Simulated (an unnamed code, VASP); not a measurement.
# PtSe2 (1T-PtSe2 3 layers, AB) in two plane-wave programs, part 2 of 2

One calculation is typed for both programs; each brings its own data sets. How far apart do they land? The cell is taken from a series of runs on this material, whose earlier steps may have relaxed, scaled, displaced or heated it; both programs get it as it stands.

VASP 6.6.1 and the unnamed code.

So far: Set-up; the unnamed code: single point, PBE with D3(BJ); VASP: single point, PBE with D3(BJ).

### Step 3. VASP: single point, PBE with D3(BJ) (continued)

Level of this step: PBE with D3(BJ); plane waves and PAW (Se, Pt) (VASP).

Numbers of over 12 decimals in the logs are rounded to 6 here.

From OUTCAR (step 3):

```text
ion  position               nearest neighbor table
   1  0.667  0.333  0.278-   7 2.52   7 2.52   7 2.52
   2  0.333  0.667  0.360-   7 2.51   7 2.51   7 2.51
   3  0.000  0.000  0.450-   8 2.51   8 2.51   8 2.51
   4  0.667  0.333  0.532-   8 2.52   8 2.52   8 2.52
   5  0.667  0.333  0.640-   9 2.52   9 2.52   9 2.52
   6  0.333  0.667  0.722-   9 2.52   9 2.52   9 2.52
   7  0.000  0.000  0.319-   2 2.51   2 2.51   2 2.51   1 2.52   1 2.52   1 2.52
   8  0.333  0.667  0.491-   3 2.51   3 2.51   3 2.51   4 2.52   4 2.52   4 2.52
   9  0.000  0.000  0.681-   5 2.52   5 2.52   5 2.52   6 2.52   6 2.52   6 2.52

  LATTYP: Found a hexagonal cell.
 ALAT       =     3.7087012892
 C/A-ratio  =     8.7259164061

 Subroutine GETGRP returns: Found  6 space group operations
 (whereof  6 operations were pure point group operations)

The static configuration has the point symmetry C_3v.

 Found     19 irreducible k-points:

   k-points           NKPTS =     19   k-points in BZ     NKDIM =     19   number of bands    NBANDS=     42

   dimension x,y,z NGX =    24 NGY =   24 NGZ =  216
   dimension x,y,z NGXF=    48 NGYF=   48 NGZF=  432

   ENCUT  =  400.0 eV  29.40 Ry    5.42 a.u.   6.05  6.05 52.77*2*pi/ulx,y,z

   NELECT =      66.0000    total number of electrons

 k-points in reciprocal lattice and weights: Automatic mesh
   0.00000000  0.00000000  0.00000000       0.007
   0.08333333  0.00000000  0.00000000       0.042
   0.16666667  0.00000000  0.00000000       0.042
   0.25000000  0.00000000  0.00000000       0.042
   0.33333333  0.00000000  0.00000000       0.042
   0.41666667  0.00000000  0.00000000       0.042
   0.50000000  0.00000000  0.00000000       0.021
   0.08333333  0.08333333  0.00000000       0.042
   0.16666667  0.08333333  0.00000000       0.083
[...]
0.33333333  0.25000000  0.00000000       0.083
   0.33333333  0.33333333  0.00000000       0.014

 dipolmoment           0.000000      0.000000     -0.000293 electrons x Angstroem

 average (electrostatic) potential at core
       1 -58.4796       2 -58.5361       3 -58.5406       4 -58.5107       5 -58.5146
       6 -58.4877       7 -74.5365       8 -74.5373       9 -74.5354

 E-fermi :   0.4405

 k-point     1 :       0.0000    0.0000    0.0000
  band No.  band energies     occupation
    ...
     29      -0.4195      2.00000
     30      -0.4195      2.00000
     31      -0.3560      2.00000
     32      -0.3560      2.00000
     33      -0.0877      2.00000
     34       2.4404      0.00000
     35       2.4404      0.00000
     36       2.5450      0.00000
     37       2.5450      0.00000
     38       2.6205      0.00000
    ...

 k-point     2 :       0.0833    0.0000    0.0000
  band No.  band energies     occupation
    ...
     29      -0.5174      2.00000
     30      -0.4152      2.00000
     31      -0.3483      2.00000
     32      -0.2210      2.00000
     33       0.1160      1.99999
     34       1.9297      0.00000
     35       2.0519      0.00000
     36       2.1516      0.00000
     37       2.3129      0.00000
     38       2.4329      0.00000
    ...

 k-point     3 :       0.1667    0.0000    0.0000
  band No.  band energies     occupation
    ...
     29      -0.5959      2.00000
     30      -0.4853      2.00000
     31      -0.4124      2.00000
     32      -0.1339      2.00000
     33       0.0824      2.00000
     34       1.1144      0.00000
     35       1.2827      0.00000
     36       1.4999      0.00000
     37       2.0849      0.00000
     38       2.2280      0.00000
    ...

 Edisp (eV)   -3.35430

  Total      -0.08841    -0.08841    -0.07773    -0.00000     0.00000    -0.00000
  in kB      -0.36744    -0.36744    -0.32305    -0.00000     0.00000    -0.00000
  external pressure =       -0.35 kB  Pullay stress =        0.00 kB

  energy-cutoff  :      400.00
  volume of cell :      385.48
      direct lattice vectors                 reciprocal lattice vectors
     3.708701289  0.000000000  0.000000000     0.269636167  0.155674514  0.000000000
    -1.854350645  3.211829531  0.000000000     0.000000000  0.311349027  0.000000000
     0.000000000  0.000000000 32.361817425     0.000000000  0.000000000  0.030900613

 POSITION                                       TOTAL-FORCE (eV/Angst)
 -----------------------------------------------------------------------------------
      1.85435      1.07061      9.00000         0.000000     -0.000000     -0.000176
     -0.00000      2.14122     11.64562        -0.000000     -0.000000      0.000267
      0.00000      0.00000     14.55918        -0.000000      0.000000     -0.001048
      1.85435      1.07061     17.20213         0.000000     -0.000000      0.001428
      1.85435      1.07061     20.71687        -0.000000     -0.000000     -0.000524
     -0.00000      2.14122     23.36182        -0.000000      0.000000     -0.000033
      0.00000      0.00000     10.32695         0.000000     -0.000000     -0.001017
     -0.00000      2.14122     15.87827         0.000000     -0.000000      0.000219
      0.00000      0.00000     22.03749         0.000000     -0.000000      0.000883
 -----------------------------------------------------------------------------------
    total drift:                                0.000000     -0.000000      0.000051

  FREE ENERGIE OF THE ION-ELECTRON SYSTEM (eV)
  ---------------------------------------------------
  free  energy   TOTEN  =       -46.1092376342 eV

  energy  without entropy=      -46.1092355898  energy(sigma->0) =      -46.10923661

 vacuum level on the upper side and lower side of the slab         5.266         5.270

 total charge
# of ion       s       p       d       tot
------------------------------------------
    1        1.477   2.249   0.056   3.783
    2        1.481   2.246   0.059   3.786
    3        1.481   2.245   0.060   3.786
    4        1.481   2.247   0.057   3.786
    5        1.481   2.248   0.058   3.786
    6        1.477   2.249   0.056   3.783
    7        0.678   0.697   7.999   9.374
    8        0.678   0.697   8.004   9.378
    9        0.677   0.698   8.000   9.374
--------------------------------------------------
tot         10.912  15.576  24.349  50.837

[... 3 further parts left out ...]
```

### Step 4. Differences

Known differences besides the potentials themselves: the data sets hold 150 valence electrons in the unnamed code (on its default PAW (the set named soft_2) files) and 66 in VASP; the cutoff is 420 eV in the unnamed code and 400 eV in VASP. Total energies have different zeros and are not compared.

Compared:

```
              quantity  unnamed  VASP  difference
gap on the k mesh (eV)   0.540  0.529      +0.011
```

A gap on the mesh is an upper bound, since the band edges may lie between its points; neither run holds spin-orbit coupling, which can move the band edges of a compound of Pt. Where the cell holds vacuum, a pressure given here is an average over it and none of the material.

### Step 5. Summary of results

```json
{"difference in gap on the k mesh (single point, PBE with D3(BJ))": "0.011 eV"}
```

The difference in gap on the k mesh is 0.011 eV (single point, PBE with D3(BJ)), within the 0.08 eV picked in this series as the mark of a large difference. The data sets hold unlike numbers of valence electrons (150 in the unnamed code and 66 in VASP), so part of the differences may come from the potentials. How closely two codes agree says nothing of how well the functional describes the real material.

Wall times of the underlying runs (PtSe2, 9 atoms, k-mesh 12×12×1), on shared hosts:

| program | run | level | cutoff | hardware | wall time |
| --- | --- | --- | --- | --- | --- |
| VASP | SCF | PBE+D3(BJ) | 400 eV | 2 MPI ranks of Intel Xeon 6975P-C (Granite Rapids) | not given |
| unnamed code | SCF, bands and DOS | PBE-D3(BJ) | 420 eV | 4 threads of Arm Neoverse V1 | 60 s |

[Lines on the potential files, build, host, timing and source positions are cut from VASP's logs without a mark.]

[Logs are printed without paths, hosts, clocks, repeated set-up lines and the standing remarks that a program may print on its own settings, such as how far it seeks lower states.]

[Hosts, paths, dates, database ids (printed as entryN), source tags and the programs' standing remarks are cut or masked in the printed files.]

[VASP runs that did not converge can be left out without a line of their own.]
